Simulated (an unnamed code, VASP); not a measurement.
**IrS in VASP and in the unnamed code**

```
Ir S
1.0
     0.00000    2.67211    2.67211
     2.67211    0.00000    2.67211
     2.67211    2.67211    0.00000
Ir S
1 1
Direct
  0.00000 0.00000 0.00000
  0.50000 0.50000 0.50000
```

The cell was built by a generator and needn't be a form met in nature.

Alike in both runs: task single point; functional HSE(alpha, omega); k mesh 5 × 5 × 5; occupations fermi-dirac, width 0.05 eV; no spin polarisation.

|  | VASP | unnamed code |
| --- | --- | --- |
| version | VASP 6.6.1 | unnamed code |
| potentials or method | VASP PAW PBE potentials, release 64 (Ir, S) | unnamed-code PAW |
| plane-wave cutoff (eV) | 520 | 420 |
| valence electrons in the cell | 15 | 23 |

|  | VASP | unnamed code | unnamed code less VASP |
| --- | --- | --- | --- |
| gap on the k mesh at the Fermi level (eV) | none | none | - |
| pressure (GPa) | -26.6 | -26.9 | -0.32 |

A gap of «none» marks a metal or a gap that the smearing closes. The two sets of potentials don't hold the same shells in valence.

Caveats: the k mesh is coarse (spacing up to 0.41 Å⁻¹), so the values aren't converged, least of all with exact exchange; the PAW data sets were made with another functional, which shifts forces and pressure a little (VASP); the PAW data sets come from PBE, with cores solved anew for the run's functional, which leaves a small shift of forces and pressure (unnamed code); the thresholds are loose for stress (unnamed code). The runs have no spin-orbit coupling, so splittings on Ir are missing.

Time and hardware:

- unnamed code: 6.4 s of wall time on 1 NVIDIA H100 GPU, with 2 threads of an AMD EPYC 7R13 (Zen 3).

Each time is that of a single run on a shared host, so it is rough. A run may also have computed things that aren't shown. The unnamed code was a development build.
